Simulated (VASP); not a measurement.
# TaTiSe4 (I4/mmm) in VASP: further runs, part 2 of 2

VASP 6.6.1.

### Step 3. Single point, PBE, collinear spin, typed start (random cell by space group and Wyckoff sites (I4/mmm, No. 139))

INCAR

```
ALGO = Normal ; EDIFF = 1E-7
ENCUT = 520 ; GGA = PE
ISIF = 2 ; ISMEAR = 0
ISPIN = 2 ; LASPH = True
LCHARG = True ; LELF = True
LMAXMIX = 4 ; LORBIT = 11
LREAL = False ; LVHAR = True
LWAVE = False ; MAGMOM = 1 0 0 0 0 0
NBANDS = 36 ; NELM = 150
PREC = Accurate ; SIGMA = 0.1
```

KPOINTS

```
k-points
0
Gamma
  4 4 4
```

POSCAR

```
TaTiSe4
1.0
   -3.5542765067      3.5542765067      2.9264418023
    3.5542765067     -3.5542765067      2.9264418023
    3.5542765067      3.5542765067     -2.9264418023
Ti Ta Se
1 1 4
Direct
    0.5000000000      0.5000000000      0.0000000000
    0.0000000000      0.0000000000      0.0000000000
    0.2502133556      0.2502133556      0.5004267112
    0.7497866444      0.7497866444      0.4995732888
    0.2502133556      0.7497866444      0.0000000000
    0.7497866444      0.2502133556      0.0000000000
```

Potentials or basis: VASP PAW PBE potentials, release 64 (Ti_sv, Ta_pv, Se).

Started as:

```console
> cat potpaw_PBE.64/Ti_sv/POTCAR potpaw_PBE.64/Ta_pv/POTCAR potpaw_PBE.64/Se/POTCAR > POTCAR
> mpirun -np 1 vasp_std > vasp.out
```

OUTCAR:

```text
EDIFF = 1E-7
   ENCUT = 520
   GGA = PE
   ISIF = 2
   ISMEAR = 0
   ISPIN = 2
   LASPH = True
   LORBIT = 11
   LREAL = False
   NELM = 150
   PREC = Accurate

 ion  position               nearest neighbor table
   1  0.500  0.500  0.000-   5 2.51   6 2.51   3 2.51   4 2.51   2 2.93   2 2.93
   2  0.000  0.000  0.000-   3 2.52   4 2.52   6 2.52   5 2.52   1 2.93   1 2.93
   3  0.250  0.250  0.500-   1 2.51   2 2.52
   4  0.750  0.750  0.500-   1 2.51   2 2.52
   5  0.250  0.750  0.000-   1 2.51   2 2.52
   6  0.750  0.250  0.000-   1 2.51   2 2.52

  LATTYP: Found a body centered tetragonal cell.
 ALAT       =     7.1085530134
 C/A-ratio  =     0.8233579455

  Lattice vectors:

 A1 = (  -3.5542765067,   3.5542765067,   2.9264418023)
 A2 = (   3.5542765067,  -3.5542765067,   2.9264418023)
 A3 = (   3.5542765067,   3.5542765067,  -2.9264418023)

Analysis of symmetry for initial positions (statically):
=====================================================================
 Subroutine PRICEL returns:
 Original cell was already a primitive cell.

 Routine SETGRP: Setting up the symmetry group for a
 body centered tetragonal supercell.

 Subroutine GETGRP returns: Found 16 space group operations
 (whereof 16 operations were pure point group operations)
 out of a pool of 16 trial point group operations.

The static configuration has the point symmetry D_4h.

Analysis of symmetry for dynamics (positions and initial velocities):
=====================================================================
 Subroutine PRICEL returns:
 Original cell was already a primitive cell.

 Routine SETGRP: Setting up the symmetry group for a
 body centered tetragonal supercell.

 Subroutine GETGRP returns: Found 16 space group operations
 (whereof 16 operations were pure point group operations)
 out of a pool of 16 trial point group operations.

The dynamic configuration has the point symmetry D_4h.
[... 164 lines left out ...]
 Fermi energy:         3.6169147066

 spin component 1

 k-point     1 :       0.0000    0.0000    0.0000
  band No.  band energies     occupation
      1     -53.6356      1.00000
      2     -31.3730      1.00000
      3     -31.3730      1.00000
      4     -31.0539      1.00000
      5     -30.0080      1.00000
      6     -30.0080      1.00000
[... 483 lines left out ...]
     34       9.0848      0.00000
     35       9.0848      0.00000
 Fermi energy:         3.6169147066

 spin component 2

 k-point     1 :       0.0000    0.0000    0.0000
  band No.  band energies     occupation
      1     -53.6350      1.00000
      2     -31.3730      1.00000
      3     -31.3730      1.00000
      4     -31.0540      1.00000
      5     -30.0075      1.00000
      6     -30.0075      1.00000
[... 483 lines left out ...]
     34       9.0849      0.00000
     35       9.0849      0.00000
 [bands above 35 left out]

------------------------ aborting loop because EDIFF is reached ----------------------------------------

  FORCE on cell =-STRESS in cart. coord.  units (eV):
  Direction    XX          YY          ZZ          XY          YZ          ZX
  --------------------------------------------------------------------------------------
  -------------------------------------------------------------------------------------
  Total        0.3905089      0.3905089     -0.0117458      0.0000000     -0.0000000      0.0000000
  in kB        4.2309627      4.2309627     -0.1272594      0.0000000     -0.0000000      0.0000000
  external PRESSURE =       2.7782220 kB  Pullay stress =       0.0000000 kB

 VOLUME and BASIS-vectors are now :
 -----------------------------------------------------------------------------
  energy-cutoff  :      520.00
  volume of cell :      147.88
      direct lattice vectors                 reciprocal lattice vectors
    -3.554276507  3.554276507  2.926441802     0.000000000  0.140675606  0.170855952
     3.554276507 -3.554276507  2.926441802     0.140675606  0.000000000  0.170855952
     3.554276507  3.554276507 -2.926441802     0.140675606  0.140675606  0.000000000

 POSITION                                       TOTAL-FORCE (eV/Angst)
 -----------------------------------------------------------------------------------
      0.00000      0.00000      2.92644         0.000000      0.000000      0.000000
      0.00000      0.00000      0.00000         0.000000      0.000000      0.000000
      1.77865      1.77865      0.00000         0.002417      0.002417      0.000000
      1.77562      1.77562      2.92644        -0.002417     -0.002417     -0.000000
      1.77562     -1.77562      2.92644        -0.002417      0.002417     -0.000000
     -1.77562      1.77562      2.92644         0.002417     -0.002417      0.000000
 -----------------------------------------------------------------------------------
    total drift:                                0.000000      0.000000     -0.000000

  FREE ENERGIE OF THE ION-ELECTRON SYSTEM (eV)
  ---------------------------------------------------
  free  energy   TOTEN  =       -34.4318443764 eV

  energy  without entropy=      -34.4073795608  energy(sigma->0) =      -34.41961197

 total charge

# of ion       s       p       d       tot
------------------------------------------
    1        2.173   6.113   1.932  10.218
    2        0.323   6.122   2.351   8.796
    3        1.482   2.294   0.039   3.815
    4        1.482   2.294   0.039   3.815
    5        1.482   2.294   0.039   3.815
    6        1.482   2.294   0.039   3.815
--------------------------------------------------
tot          8.423  21.411   4.439  34.273

 magnetization (x)

# of ion       s       p       d       tot
------------------------------------------
    1        0.000   0.000   0.001   0.001
    2       -0.000  -0.000  -0.000  -0.000
    3        0.000   0.000   0.000   0.000
    4        0.000   0.000   0.000   0.000
    5        0.000   0.000   0.000   0.000
    6        0.000   0.000   0.000   0.000
--------------------------------------------------
tot          0.000   0.000   0.000   0.001
```

OSZICAR:

```text
N       E                     dE             d eps       ncg     rms          rms(c)
DAV:   1     0.417659625633E+03    0.41766E+03   -0.21771E+04  1896   0.123E+03
DAV:   2     0.511499112849E+01   -0.41254E+03   -0.39070E+03  2092   0.323E+02
DAV:   3    -0.343565995084E+02   -0.39472E+02   -0.38086E+02  2784   0.940E+01
[... 12 lines left out ...]
DAV:  16    -0.344318422998E+02   -0.57663E-05   -0.52126E-06  2252   0.101E-02    0.465E-03
DAV:  17    -0.344318437699E+02   -0.14701E-05   -0.16454E-06  2180   0.561E-03    0.349E-03
DAV:  18    -0.344318440739E+02   -0.30404E-06   -0.43356E-07  2116   0.284E-03    0.215E-03
DAV:  19    -0.344318442005E+02   -0.12662E-06   -0.90099E-08  1352   0.154E-03    0.152E-03
DAV:  20    -0.344318443171E+02   -0.11652E-06   -0.15632E-07  1652   0.187E-03    0.103E-03
DAV:  21    -0.344318443764E+02   -0.59312E-07   -0.11436E-07  1380   0.158E-03
   1 F= -.34431844E+02 E0= -.34419612E+02  d E =-.244648E-01  mag=     0.0006
```

stdout:

```text
POSCAR found type information on POSCAR TiTaSe
 POSCAR found :  3 types and       6 ions
 scaLAPACK will be used
 LDA part: xc-table for (Slater+PW92), standard interpolation
 POSCAR, INCAR and KPOINTS ok, starting setup
 FFT: planning ... GRIDC
 FFT: planning ... GRID_SOFT
 FFT: planning ... GRID
 WAVECAR not read
 entering main loop
```

Wall time 6.7 min (1 thread of Intel Xeon Platinum 8375C at 2.90GHz (Ice Lake), shared host); peak memory 0.46 GiB.

Results:

* Free energy: -34.4318 eV
* Pressure: 0.3 GPa
* Largest force: 0.003 eV/Å
* Band gap on the k mesh: none (metal or under the smearing width)
* Net moment: 0.00 μB per cell
* Valence electrons inside the program's atomic spheres: Ti 10.22; Ta 8.80; Se 3.81

Forces on the atoms (eV/Å):
```
Ti   0.000  0.000  0.000
Ta   0.000  0.000  0.000
Se   0.002  0.002  0.000
Se  -0.002 -0.002  0.000
Se  -0.002  0.002  0.000
Se   0.002 -0.002  0.000
```

Stress tensor (GPa, compression positive):
```
 0.42  0.00  0.00
 0.00  0.42  0.00
 0.00  0.00 -0.01
```

The run has no spin-orbit coupling, so splittings on Ta are missing.
